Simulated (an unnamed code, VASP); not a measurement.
**W (W(110)) in two plane-wave programs**

One calculation is typed for both programs; each brings its own data sets and cutoff. How far apart do they land?

Method: plane waves, with VASP 6.6.1 beside it; single point at PBE, in the unnamed code.

### 1. The structure

The cell holds 16 atoms: 16 W. Its edges and angles: a = 6.344 Å, b = 5.494 Å, c = 21.729 Å, α = 90.0°, β = 90.0°, γ = 54.7°. It derives from W. As first built, before any earlier steps moved the atoms (in the runner's words): 4 layers of bcc W, cut at this functional's lattice. Vacuum lies along c.

As a file:

```
W
1.0
     6.34412    0.00000    0.00000
     3.17206    4.48597    0.00000
     0.00000    0.00000   21.72896
W
16
Cartesian
  6.3441 2.2430 7.5000
  3.1721 2.2430 7.5000
  4.7581 0.0000 7.5000
  1.5860 0.0000 7.5000
  0.0000 0.0000 9.7430
  3.1721 0.0000 9.7430
  1.5860 2.2430 9.7430
  4.7581 2.2430 9.7430
  6.3441 2.2430 11.9939
  3.1721 2.2430 11.9939
  4.7581 0.0000 11.9939
  1.5860 0.0000 11.9939
  0.0000 0.0000 14.1439
  3.1721 0.0000 14.1439
  1.5860 2.2430 14.1439
  4.7581 2.2430 14.1439
```

### 2. VASP: single point, PBE

With cell and atoms fixed, the geometry can't cause a difference; cores, projectors, grids and the points listed under the comparison can.

Lines of VASP's logs that name or quote its potential files are left out.

Contents of INCAR:

```
SYSTEM = W
PREC = Normal
ENCUT = 320
EDIFF = 1E-06
NELM = 120
ISMEAR = 1
SIGMA = 0.15
LREAL = Auto
ALGO = Fast
GGA = PE
NBANDS = 64
LASPH = .TRUE.
LORBIT = 11
LWAVE = .FALSE.
LCHARG = .FALSE.
KPAR = 2
NCORE = 4
IDIPOL = 3
LDIPOL = .TRUE.
DIPOL = 0.5 0.5 0.499
LVHAR = .TRUE.
LVACPOTAV = .TRUE.
```

Contents of POSCAR:

```
W
1.0
    6.3441232764      0.0000000000      0.0000000000
    3.1720616382      4.4859725894      0.0000000000
    0.0000000000      0.0000000000     21.7289588841
W
16
Selective dynamics
Direct
    0.7500000000      0.5000000000      0.3451615000  F F F
    0.2500000000      0.5000000000      0.3451615000  F F F
    0.7500000000      0.0000000000      0.3451615000  F F F
    0.2500000000      0.0000000000      0.3451615000  F F F
    0.0000000000      0.0000000000      0.4483871700  F F F
    0.5000000000      0.0000000000      0.4483871700  F F F
    0.0000000000      0.5000000000      0.4483871700  F F F
    0.5000000000      0.5000000000      0.4483871700  F F F
    0.7500000000      0.5000000000      0.5519757552  T T T
    0.2500000000      0.5000000000      0.5519757552  T T T
    0.7500000000      0.0000000000      0.5519757552  T T T
    0.2500000000      0.0000000000      0.5519757552  T T T
    0.0000000000      0.0000000000      0.6509257998  T T T
    0.5000000000      0.0000000000      0.6509257998  T T T
    0.0000000000      0.5000000000      0.6509257998  T T T
    0.5000000000      0.5000000000      0.6509257998  T T T
```

Contents of KPOINTS:

```
Automatic mesh
0
Gamma
5 5 1
0 0 0
```

PAW data sets: W (PBE family, release 64).

Started as:

```sh
mpirun -np 8 vasp_std
```

Numbers of over 12 decimals in the logs are rounded to 6 here.

The program printed:

```text
[banner, memory and clock lines left out]
running    8 mpi-ranks, on    1 nodes
 distrk:  each k-point on    4 cores,    2 groups
 distr:  one band on    4 cores,    1 groups

 POSCAR found type information on POSCAR W
 POSCAR found :  1 types and      16 ions
 LDA part: xc-table for (Slater+PW92), standard interpolation
 POSCAR, INCAR and KPOINTS ok, starting setup
 FFT: planning ... GRIDC
 FFT: planning ... GRID_SOFT
 FFT: planning ... GRID
 WAVECAR not read
 entering main loop
       N       E                     dE             d eps       ncg     rms          rms(c)
DAV:   1     0.361277423590E+03    0.36128E+03   -0.28113E+04  1152   0.823E+02
DAV:   2    -0.153044060632E+03   -0.51432E+03   -0.48490E+03  1632   0.217E+02
DAV:   3    -0.204349648846E+03   -0.51306E+02   -0.49033E+02  1392   0.676E+01
DAV:   4    -0.208643337980E+03   -0.42937E+01   -0.42248E+01  1984   0.159E+01
DAV:   5    -0.208732922724E+03   -0.89585E-01   -0.88807E-01  1736   0.266E+00    0.781E+01
RMM:   6    -0.200762853017E+03    0.79701E+01   -0.16380E+01  1349   0.112E+01    0.347E+01
RMM:   7    -0.338083579123E+03   -0.13732E+03   -0.24273E+02  2119   0.291E+01    0.319E+01
RMM:   8    -0.195982693754E+03    0.14210E+03   -0.77163E+01  1816   0.192E+01    0.802E+00
RMM:   9    -0.196730767996E+03   -0.74807E+00   -0.93274E+00  1804   0.634E+00    0.448E+00
RMM:  10    -0.196624966127E+03    0.10580E+00   -0.14263E+00  1398   0.346E+00    0.357E+00
RMM:  11    -0.196449445611E+03    0.17552E+00   -0.63968E-01  1817   0.180E+00    0.218E+00
RMM:  12    -0.196450871967E+03   -0.14264E-02   -0.93101E-02  1552   0.800E-01    0.148E+00
RMM:  13    -0.196401804262E+03    0.49068E-01   -0.83897E-02  1635   0.598E-01    0.835E-01
RMM:  14    -0.196379938592E+03    0.21866E-01   -0.51774E-02  1838   0.401E-01    0.405E-01
[...]
RMM:  21    -0.196379510029E+03   -0.33083E-04   -0.88167E-05  1775   0.169E-02    0.132E-02
RMM:  22    -0.196379556684E+03   -0.46655E-04   -0.13769E-05  1399   0.850E-03    0.115E-02
RMM:  23    -0.196379604383E+03   -0.47698E-04   -0.84115E-06  1316   0.653E-03    0.655E-03
RMM:  24    -0.196379660881E+03   -0.56499E-04   -0.70153E-06  1261   0.558E-03    0.371E-03
RMM:  25    -0.196379689583E+03   -0.28701E-04   -0.24334E-06   951   0.373E-03    0.246E-03
RMM:  26    -0.196379700593E+03   -0.11010E-04   -0.10450E-06   826   0.269E-03    0.311E-03
RMM:  27    -0.196379703782E+03   -0.31890E-05   -0.41251E-07   768   0.171E-03    0.227E-03
RMM:  28    -0.196379704686E+03   -0.90434E-06   -0.17486E-07   588   0.119E-03
|                                                                             |
|           W    W    AA    RRRRR   N    N  II  N    N   GGGG   !!!           |
|           W    W   A  A   R    R  NN   N  II  NN   N  G    G  !!!           |
|           W    W  A    A  R    R  N N  N  II  N N  N  G       !!!           |
|           W WW W  AAAAAA  RRRRR   N  N N  II  N  N N  G  GGG   !            |
|           WW  WW  A    A  R   R   N   NN  II  N   NN  G    G                |
|           W    W  A    A  R    R  N    N  II  N    N   GGGG   !!!           |
|                                                                             |
|     Did not find any points to average over, which means that no vacuum     |
|     field-free region was found. Please increase the size of  your cell     |
|     in the dimension of the dipole correction to obtain accurate            |
|     workfunction values.                                                    |
|                                                                             |

   1 F= -.19637970E+03 E0= -.19637881E+03  d E =-.267023E-02
```

From OUTCAR (step 2):

```text
ion  position               nearest neighbor table
   1  0.750  0.500  0.345-   3 2.75   3 2.75   4 2.75   4 2.75   8 2.75   7 2.75   2 3.17   2 3.17
                             6 3.17   5 3.17
   2  0.250  0.500  0.345-   4 2.75   3 2.75   4 2.75   3 2.75   8 2.75   7 2.75   1 3.17   1 3.17
                             5 3.17   6 3.17
   3  0.750  0.000  0.345-   1 2.75   1 2.75   2 2.75   2 2.75   6 2.75   5 2.75   4 3.17   4 3.17
                             8 3.17   7 3.17
   4  0.250  0.000  0.345-   2 2.75   1 2.75   2 2.75   1 2.75   6 2.75   5 2.75   3 3.17   3 3.17
                             7 3.17   8 3.17
   5  0.000  0.000  0.448-   7 2.75   7 2.75   8 2.75   8 2.75   3 2.75   4 2.75  12 2.75  11 2.75
                             6 3.17   6 3.17   1 3.17   2 3.17   9 3.18  10 3.18
   6  0.500  0.000  0.448-   8 2.75   7 2.75   8 2.75   7 2.75   3 2.75   4 2.75  12 2.75  11 2.75
                             5 3.17   5 3.17   2 3.17   1 3.17  10 3.18   9 3.18
   7  0.000  0.500  0.448-   5 2.75   5 2.75   6 2.75   6 2.75   1 2.75   2 2.75  10 2.75   9 2.75
                             8 3.17   8 3.17   3 3.17   4 3.17  11 3.18  12 3.18
   8  0.500  0.500  0.448-   6 2.75   5 2.75   6 2.75   5 2.75   1 2.75   2 2.75  10 2.75   9 2.75
                             7 3.17   7 3.17   4 3.17   3 3.17  12 3.18  11 3.18
   9  0.750  0.500  0.552-  15 2.67  16 2.67  11 2.75  11 2.75  12 2.75  12 2.75   7 2.75   8 2.75
                            13 3.11  14 3.11  10 3.17  10 3.17   5 3.18   6 3.18
  10  0.250  0.500  0.552-  15 2.67  16 2.67  12 2.75  11 2.75  12 2.75  11 2.75   7 2.75   8 2.75
                            14 3.11  13 3.11   9 3.17   9 3.17   6 3.18   5 3.18
  11  0.750  0.000  0.552-  13 2.67  14 2.67   9 2.75   9 2.75  10 2.75  10 2.75   5 2.75   6 2.75
                            15 3.11  16 3.11  12 3.17  12 3.17   7 3.18   8 3.18
  12  0.250  0.000  0.552-  13 2.67  14 2.67  10 2.75   9 2.75  10 2.75   9 2.75   5 2.75   6 2.75
                            16 3.11  15 3.11  11 3.17  11 3.17   8 3.18   7 3.18
  13  0.000  0.000  0.651-  11 2.67  12 2.67  15 2.75  15 2.75  16 2.75  16 2.75  10 3.11   9 3.11
                            14 3.17  14 3.17
  14  0.500  0.000  0.651-  11 2.67  12 2.67  16 2.75  15 2.75  16 2.75  15 2.75   9 3.11  10 3.11
                            13 3.17  13 3.17
  15  0.000  0.500  0.651-   9 2.67  10 2.67  13 2.75  13 2.75  14 2.75  14 2.75  12 3.11  11 3.11
                            16 3.17  16 3.17
  16  0.500  0.500  0.651-   9 2.67  10 2.67  14 2.75  13 2.75  14 2.75  13 2.75  11 3.11  12 3.11
                            15 3.17  15 3.17

  LATTYP: Found a base centered orthorhombic cell.
 ALAT       =     6.3441232764
 B/A-ratio  =     1.4142135624
 C/A-ratio  =     3.4250530668

 Subroutine GETGRP returns: Found  4 space group operations
 (whereof  4 operations were pure point group operations)

The static configuration has the point symmetry C_2v.

 Found      9 irreducible k-points:

   k-points           NKPTS =      9   k-points in BZ     NKDIM =      9   number of bands    NBANDS=     64

   dimension x,y,z NGX =    28 NGY =   24 NGZ =   96
   dimension x,y,z NGXF=    56 NGYF=   48 NGZF=  192

   ENCUT  =  320.0 eV  23.52 Ry    4.85 a.u.   9.25  8.01 31.69*2*pi/ulx,y,z

   NELECT =      96.0000    total number of electrons

 k-points in reciprocal lattice and weights: Automatic mesh
   0.00000000  0.00000000  0.00000000       0.040
   0.20000000  0.00000000  0.00000000       0.160
   0.40000000  0.00000000  0.00000000       0.160
   0.00000000  0.20000000  0.00000000       0.080
   0.40000000  0.20000000  0.00000000       0.080
  -0.40000000  0.20000000  0.00000000       0.160
  -0.20000000  0.20000000  0.00000000       0.160
   0.00000000  0.40000000  0.00000000       0.080
  -0.20000000  0.40000000  0.00000000       0.080

 dipolmoment           0.000000      0.000000     -0.018062 electrons x Angstroem

 average (electrostatic) potential at core
       1 -45.3072       2 -45.3072       3 -45.3072       4 -45.3072       5 -45.4642
       6 -45.4642       7 -45.4642       8 -45.4642       9 -45.4007      10 -45.4007
      11 -45.4007      12 -45.4007      13 -45.2241      14 -45.2241      15 -45.2241
      16 -45.2241

 E-fermi :   0.4083

 k-point     1 :       0.0000    0.0000    0.0000
  band No.  band energies     occupation
    ...
     38      -0.9681      2.00000
     39      -0.9583      2.00000
     40      -0.7755      2.00000
     41      -0.4429      2.00000
     42       0.0880      2.01008
     43       0.9383     -0.00001
     44       1.0696     -0.00000
     45       1.0812     -0.00000
     46       1.1226     -0.00000
     47       1.1226     -0.00000
    ...

 k-point     2 :       0.2000    0.0000    0.0000
  band No.  band energies     occupation
    ...
     41      -0.3724      2.00000
     42       0.0297      2.00208
     43       0.2124      2.06912
     44       0.2726      2.02431
     45       0.3601      1.51338
     46       0.4674      0.38696
     47       0.4749      0.32440
     48       0.4781      0.29867
     49       0.8829     -0.00007
     50       1.4378     -0.00000
    ...

 k-point     3 :       0.4000    0.0000    0.0000
  band No.  band energies     occupation
    ...
     45      -0.5508      2.00000
     46      -0.1462      2.00000
     47       0.1437      2.03171
     48       0.2536      2.05617
     49       0.4476      0.57286
     50       0.6420     -0.05000
     51       0.7381     -0.00798
     52       1.0949     -0.00000
     53       1.1012     -0.00000
     54       1.2196     -0.00000
    ...

  Total      -23.3407244    -13.5932866     -7.2157277      0.0000000      0.0000000      0.0000000
  in kB      -60.4724781    -35.2182610    -18.6949183      0.0000000      0.0000000      0.0000000
  external PRESSURE =     -38.1285525 kB  Pullay stress =       0.0000000 kB

  energy-cutoff  :      320.00
  volume of cell :      618.40
      direct lattice vectors                 reciprocal lattice vectors
     6.344123276  0.000000000  0.000000000     0.157626193 -0.111458550  0.000000000
     3.172061638  4.485972589  0.000000000     0.000000000  0.222917100  0.000000000
     0.000000000  0.000000000 21.728958884     0.000000000  0.000000000  0.046021533

 POSITION                                       TOTAL-FORCE (eV/Angst)
 -----------------------------------------------------------------------------------
      6.34412      2.24299      7.50000        -0.000000     -0.000000      0.683739
      3.17206      2.24299      7.50000        -0.000000      0.000000      0.683739
      4.75809      0.00000      7.50000         0.000000     -0.000000      0.683739
      1.58603      0.00000      7.50000        -0.000000     -0.000000      0.683739
      0.00000      0.00000      9.74299        -0.000000      0.000000     -0.684750
      3.17206      0.00000      9.74299        -0.000000     -0.000000     -0.684750
      1.58603      2.24299      9.74299         0.000000     -0.000000     -0.684750
      4.75809      2.24299      9.74299        -0.000000      0.000000     -0.684750
      6.34412      2.24299     11.99386        -0.000000     -0.000000     -0.000847
      3.17206      2.24299     11.99386        -0.000000     -0.000000     -0.000847
      4.75809      0.00000     11.99386        -0.000000     -0.000000     -0.000847
      1.58603      0.00000     11.99386        -0.000000     -0.000000     -0.000847
      0.00000      0.00000     14.14394        -0.000000      0.000000      0.001858
      3.17206      0.00000     14.14394         0.000000     -0.000000      0.001858
      1.58603      2.24299     14.14394         0.000000     -0.000000      0.001858
      4.75809      2.24299     14.14394        -0.000000      0.000000      0.001858
 -----------------------------------------------------------------------------------
    total drift:                                0.000000     -0.000000     -0.004709

  FREE ENERGIE OF THE ION-ELECTRON SYSTEM (eV)
  ---------------------------------------------------
  free  energy   TOTEN  =      -196.3797046860 eV

  energy  without entropy=     -196.3770344566  energy(sigma->0) =     -196.37881461

 vacuum level on the upper side and lower side of the slab         5.239         5.354

 total charge
# of ion       s       p       d       tot
------------------------------------------
    1        0.673   0.537   4.037   5.247
    2        0.673   0.537   4.037   5.247
    3        0.673   0.537   4.037   5.247
    4        0.673   0.537   4.037   5.247
    5        0.674   0.687   4.199   5.559
    6        0.674   0.687   4.199   5.559
    7        0.674   0.687   4.199   5.559
    8        0.674   0.687   4.199   5.559
    9        0.685   0.708   4.247   5.640
   10        0.685   0.708   4.247   5.640
   11        0.685   0.708   4.247   5.640
   12        0.685   0.708   4.247   5.640
   13        0.686   0.558   4.092   5.337
   14        0.686   0.558   4.092   5.337
   15        0.686   0.558   4.092   5.337
   16        0.686   0.558   4.092   5.337
--------------------------------------------------
tot         10.873   9.961  66.300  87.134

[... 3 further parts left out ...]
```

The data set W keeps the semicore shell frozen, which is cheaper and a little less accurate.

(Continued in part 2 of 2.)

[Lines on the potential files, build, host, timing and source positions are cut from VASP's logs without a mark.]

[Logs are printed without paths, hosts, clocks, repeated set-up lines and the standing remarks that a program may print on its own settings, such as how far it seeks lower states.]

[Hosts, paths, dates, database ids (printed as entryN), source tags and the programs' standing remarks are cut or masked in the printed files.]
